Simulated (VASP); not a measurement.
OSZICAR of a VASP run on VS (space group P6_3/mmc):

**OSZICAR**
```
       N       E                     dE             d eps       ncg     rms          rms(c)
DAV:   1     0.375398723897E+03    0.37540E+03   -0.18339E+04  2020   0.148E+03
DAV:   2    -0.954440225472E+01   -0.38494E+03   -0.38016E+03  2010   0.480E+02
DAV:   3    -0.363708377649E+02   -0.26826E+02   -0.26599E+02  2632   0.118E+02
DAV:   4    -0.370159211391E+02   -0.64508E+00   -0.63531E+00  2325   0.169E+01
DAV:   5    -0.370292514112E+02   -0.13330E-01   -0.13259E-01  2404   0.236E+00    0.357E+01
DAV:   6    -0.343704516624E+02    0.26588E+01   -0.42146E+01  2446   0.526E+01    0.110E+01
DAV:   7    -0.338126361522E+02    0.55782E+00   -0.11459E+01  2433   0.284E+01    0.108E+01
DAV:   8    -0.336303102801E+02    0.18233E+00   -0.12442E+00  2479   0.891E+00    0.745E-01
DAV:   9    -0.336309866907E+02   -0.67641E-03   -0.22804E-02  2436   0.126E+00    0.563E-01
DAV:  10    -0.336311887601E+02   -0.20207E-03   -0.38142E-03  2327   0.591E-01    0.179E-01
DAV:  11    -0.336308915308E+02    0.29723E-03   -0.22762E-03  2470   0.426E-01    0.326E-02
DAV:  12    -0.336308926230E+02   -0.10922E-05   -0.37828E-05  2500   0.453E-02    0.715E-03
DAV:  13    -0.336308920582E+02    0.56481E-06   -0.58209E-06  1951   0.138E-02
   1 F= -.33630892E+02 E0= -.33629563E+02  d E =-.336309E+02
       N       E                     dE             d eps       ncg     rms          rms(c)
DAV:   1    -0.336374398807E+02   -0.65473E-02   -0.25366E-01  1939   0.621E+00    0.596E-01
DAV:   2    -0.336330584191E+02    0.43815E-02   -0.13572E-02  2017   0.101E+00    0.251E-01
DAV:   3    -0.336320180594E+02    0.10404E-02   -0.30886E-03  2378   0.385E-01    0.514E-02
DAV:   4    -0.336319793534E+02    0.38706E-04   -0.19856E-04  2258   0.137E-01    0.179E-02
DAV:   5    -0.336319679589E+02    0.11394E-04   -0.20228E-05  2447   0.389E-02    0.989E-03
DAV:   6    -0.336319654906E+02    0.24683E-05   -0.20919E-06  1721   0.140E-02    0.322E-03
DAV:   7    -0.336319654486E+02    0.41970E-07   -0.28385E-07  1155   0.475E-03
   2 F= -.33631965E+02 E0= -.33630906E+02  d E =-.107339E-02
       N       E                     dE             d eps       ncg     rms          rms(c)
DAV:   1    -0.336321395552E+02   -0.17406E-03   -0.69344E-03  1946   0.103E+00    0.988E-02
DAV:   2    -0.336320185899E+02    0.12097E-03   -0.37232E-04  2010   0.169E-01    0.417E-02
DAV:   3    -0.336319896854E+02    0.28904E-04   -0.87450E-05  2362   0.647E-02    0.891E-03
DAV:   4    -0.336319886308E+02    0.10546E-05   -0.56980E-06  2058   0.233E-02    0.293E-03
DAV:   5    -0.336319882670E+02    0.36378E-06   -0.45368E-07  1120   0.651E-03
   3 F= -.33631988E+02 E0= -.33630977E+02  d E =-.109621E-02
       N       E                     dE             d eps       ncg     rms          rms(c)
DAV:   1    -0.336364478436E+02   -0.44592E-02   -0.10702E-01  1946   0.392E+00    0.774E-01
DAV:   2    -0.336329533690E+02    0.34945E-02   -0.43391E-02  2169   0.195E+00    0.238E-01
DAV:   3    -0.336320537660E+02    0.89960E-03   -0.57393E-03  2161   0.590E-01    0.867E-02
DAV:   4    -0.336319453979E+02    0.10837E-03   -0.49234E-04  2072   0.182E-01    0.505E-02
DAV:   5    -0.336319422200E+02    0.31780E-05   -0.35548E-05  2450   0.389E-02    0.214E-02
DAV:   6    -0.336319374137E+02    0.48062E-05   -0.17579E-05  2205   0.270E-02    0.400E-03
DAV:   7    -0.336319374022E+02    0.11547E-07   -0.54633E-07  1071   0.757E-03
   4 F= -.33631937E+02 E0= -.33630958E+02  d E =0.508648E-04
       N       E                     dE             d eps       ncg     rms          rms(c)
DAV:   1    -0.336337281141E+02   -0.17907E-02   -0.40592E-02  1946   0.241E+00    0.478E-01
DAV:   2    -0.336323942372E+02    0.13339E-02   -0.16294E-02  2169   0.120E+00    0.147E-01
DAV:   3    -0.336320596314E+02    0.33461E-03   -0.21551E-03  2161   0.362E-01    0.535E-02
DAV:   4    -0.336320180727E+02    0.41559E-04   -0.18708E-04  2044   0.114E-01    0.314E-02
DAV:   5    -0.336320168517E+02    0.12210E-05   -0.12278E-05  2150   0.231E-02    0.128E-02
DAV:   6    -0.336320150699E+02    0.17819E-05   -0.65736E-06  1782   0.177E-02    0.253E-03
DAV:   7    -0.336320150707E+02   -0.84492E-09   -0.31041E-07  1015   0.646E-03
   5 F= -.33632015E+02 E0= -.33631016E+02  d E =-.268037E-04
```

Question: Which electronic solver shows in the log?

Answer: It is blocked Davidson (ALGO = Normal, or the opening steps of other solvers). The INCAR had ALGO = Normal.

Question: How was spin treated?

Answer: Without spin polarisation: there is no mag entry.

Question: Can the final energy be trusted as converged?

Answer: Self-consistency was reached. It stopped with EDIFF = 1E-6, NELM = 100, NSW = 60 and EDIFFG = -0.02 after 5 ionic steps (LDA (Ceperley-Alder, Perdew-Zunger), plane waves, VASP's LDA PAW potentials (set 64)).

The structure comes from a computed database's VS entry (P6_3/mmc); how it stands against other phases isn't given here. This run relaxes it. Symmetry was kept, so distortions that lower it aren't found. The start is the result of an earlier pass. The run is not spin-polarised, so no magnetic state was tried.
